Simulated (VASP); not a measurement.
VASP runs on GeSe (space group Pnma) share one base input (PBE GGA, plane waves, VASP's PBE PAW potentials (set 64)) and change the settings named in each case.

### POSCAR
```
GeSe
1
   11.3685900000     0.0000000000     0.0000000000
    0.0000000000     3.8250620000     0.0000000000
    0.0000000000     0.0000000000     4.7110040000
Ge Se
4 4
Direct
  0.1291000000   0.2500000000   0.1190000000
  0.8709000000   0.7500000000   0.8810000000
  0.3709000000   0.7500000000   0.6190000000
  0.6291000000   0.2500000000   0.3810000000
  0.8492800000   0.2500000000   0.5154700000
  0.1507200000   0.7500000000   0.4845300000
  0.6507200000   0.7500000000   0.0154700000
  0.3492800000   0.2500000000   0.9845300000
```

INCAR:
```
# general
SYSTEM   =  GeSe
PREC     =  Accurate
ENCUT    =  300
LREAL    =  .FALSE.
LASPH    =  .TRUE.

# electronic loop
EDIFF    =  1E-6
NELM     =  100
ALGO     =  Normal
LMAXMIX  =  4

# smearing
ISMEAR   =  0
SIGMA    =  0.01

# functional
GGA      =  PE

# ions
ISIF     =  2

# output
LWAVE    =  .FALSE.
LCHARG   =  .FALSE.
```

File KPOINTS:
```
Automatic
0
G
 1 3 3
```

POTCAR, in this order: Ge_d Se (PBE.64 set). Program: vasp_std.

| change | E(σ→0) (eV/atom) | pressure (GPa) |
|---|---|---|
| base run | -4.1715 | 0.26 |
| GGA = PS | -4.5221 | -2.41 |
| GGA_COMPAT = .FALSE., LNONCOLLINEAR = .TRUE., LSORBIT = .TRUE., MAGMOM = 0.0 0.0 0.0 0.0 0.0 0.0 0.0 0.0 0.0 0.0 0.0 0.0 0.0 0.0 0.0 0.0 0.0 0.0 0.0 0.0 0.0 0.0 0.0 0.0, program vasp_ncl | -4.1852 | 0.27 |
| KPOINTS 2×3×3 Γ-centred mesh | -4.2091 | -0.22 |
 Energies of different potentials or functionals have different zeros.  At 300 eV the pressure can carry a Pulay error.

Left out are runs that ran out of time, are held back, or changed the cell or the kind of run, fixed moments of cells without a moment, rows past the twelfth, gaps on odd meshes, pressures of charged cells and columns that move by less than the noise.

The structure comes from a computed database's GeSe entry; how it stands against other phases isn't given here. The cell was not relaxed at this level, its lattice was scaled by up to 2.5 %.
